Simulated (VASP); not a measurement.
Level of theory: PBEsol GGA, VASP's PBE PAW potentials (set 64) (plane waves; VASP). Each cell was relaxed at this level, without spin-orbit coupling.

**Question.** Which of these comes out without a gap?
(A) ZnSe, F-43m (216)
(B) Lu, P6_3/mmc (194)
(C) ZnF2, P4_2/mnm (136)
(D) CaS, Fm-3m (225)

**Answer.** B, Lu, P6_3/mmc (194). The others have gaps of 2.16 eV (CaS, Fm-3m (225)), 1.24 eV (ZnSe, F-43m (216)), 3.35 eV (ZnF2, P4_2/mnm (136)).
